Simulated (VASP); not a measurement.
All values below come from HSE06 screened hybrid, VASP's PBE PAW potentials (set 64) (plane waves; VASP).

VASP ran on this input.

INCAR:
```
LCHARG = F
ISMEAR = 0   # Gaussian
LMAXMIX = 6   # l cut-off of mixed one-centre charges
GGA = PE
PRECFOCK = Fast
PREC = Accurate
LASPH = T   # aspherical one-centre terms
HFSCREEN = 0.2
ENCUT = 400   # plane-wave cut-off (eV)
SIGMA = 0.05   # width (eV)
ISIF = 2   # forces and stress, cell fixed
LREAL = F   # projection in real space or not
NELM = 60
SYSTEM = CsLaS2
ISYM = 3
EDIFF = 1E-6   # SCF stop (eV)
ALGO = Normal   # blocked Davidson
LHFCALC = T
LWAVE = F
AEXX = 0.25
```

### KPOINTS_OPT
```
named points and PBE's band edges
9
Reciprocal
  0.000000   0.000000   0.000000 1 ! GAMMA
  0.500000   0.500000   0.500000 1 ! T
  0.500000   0.000000   0.000000 1 ! L
  0.500000   0.000000   0.500000 1 ! F
  0.341280  -0.341280   0.000000 1 ! S_0
  0.658720   0.000000   0.341280 1 ! S_2
  0.500000  -0.182550   0.182550 1 ! H_0
  0.045450   0.045450   0.045450 1 ! near an edge
  0.514430   0.000000   0.485570 1 ! near an edge
```

**KPOINTS**
```
Automatic mesh
0
Gamma
4 4 4
0 0 0
```

POSCAR:
```
CsLaS2
16.1605060
  0.1344410242   0.0776195530   0.5000000027
 -0.1344410242   0.0776195530   0.5000000027
  0.0000000000  -0.1552391060   0.5000000027
Cs La S
1 1 2
Cartesian
  0.1344410242   0.0776195530   0.5000000027
  0.0000000000   0.0000000000   0.7500000041
 -0.0000000000   0.0000000000   0.3434779166
 -0.0000000000   0.0000000000   1.1565220916
```

POTCAR, in this order: Cs_sv La S (PBE.64 set). Program: vasp_std. Read from the step before: WAVECAR.

The run wrote:

OSZICAR:
```
       N       E                     dE             d eps       ncg     rms          rms(c)
DAV:   1    -0.246710444562E+02   -0.24671E+02   -0.16669E+00   724   0.167E+01    0.177E+00
DAV:   2    -0.246686078292E+02    0.24366E-02   -0.59360E-02   848   0.279E+00    0.118E+00
DAV:   3    -0.246597573056E+02    0.88505E-02   -0.28245E-02   808   0.130E+00    0.782E-01
DAV:   4    -0.246598372694E+02   -0.79964E-04   -0.97122E-03   984   0.709E-01    0.525E-01
DAV:   5    -0.246598226918E+02    0.14578E-04   -0.72561E-04   808   0.190E-01    0.301E-01
DAV:   6    -0.246597707147E+02    0.51977E-04   -0.18005E-04   864   0.986E-02    0.152E-01
DAV:   7    -0.246597675412E+02    0.31735E-05   -0.47791E-05   792   0.478E-02    0.780E-02
DAV:   8    -0.246597678162E+02   -0.27498E-06   -0.39385E-06   624   0.203E-02
   1 F= -.24659768E+02 E0= -.24659768E+02  d E =-.136260E-16
       N       E                     dE             ncg
```

### OUTCAR
```
------------------------ aborting loop because EDIFF is reached ----------------------------------------
  FORCE on cell =-STRESS in cart. coord.  units (eV):
  Direction    XX          YY          ZZ          XY          YZ          ZX
  --------------------------------------------------------------------------------------
  Total       -0.3577754     -0.3577754     -0.3331595     -0.0000000     -0.0000000      0.0000000
  in kB       -4.3384245     -4.3384236     -4.0399294     -0.0000000     -0.0000000      0.0000000
  external PRESSURE =      -4.2389258 kB  Pullay stress =       0.0000000 kB
  volume of cell :      132.13
      direct lattice vectors                 reciprocal lattice vectors
     2.172634978  1.254371252  8.080253044     0.230135299  0.132868691  0.041252833
    -2.172634978  1.254371252  8.080253044    -0.230135299  0.132868691  0.041252833
     0.000000000 -2.508742504  8.080253044     0.000000000 -0.265737383  0.041252833
 POSITION                                       TOTAL-FORCE (eV/Angst)
 -----------------------------------------------------------------------------------
      0.00000      0.00000      0.00000        -0.000000      0.000000      0.000000
      0.00000      0.00000     12.12038         0.000000      0.000000      0.000000
      0.00000      0.00000      5.55078        -0.000000     -0.000000     -0.031969
      0.00000      0.00000     18.68998        -0.000000      0.000000      0.031969
 -----------------------------------------------------------------------------------
    total drift:                                0.000004      0.000001      0.000002
  FREE ENERGIE OF THE ION-ELECTRON SYSTEM (eV)
  ---------------------------------------------------
  free  energy   TOTEN  =       -24.6597678162 eV

  energy  without entropy=      -24.6597678162  energy(sigma->0) =      -24.65976782

  exchange ACFDT corr.  =         0.00000000  see jH, gK, PRB 81, 115126
```
(Selected blocks of OUTCAR.)

The structure comes from a computed database's CsLaS2 entry (R-3m); how it stands against other phases isn't given here. It was relaxed first with PBE, not HSE06, so some stress and force remain here. The k-mesh is coarse (spacing up to 0.42 per Å, 2π included), so the numbers may not be converged in it.
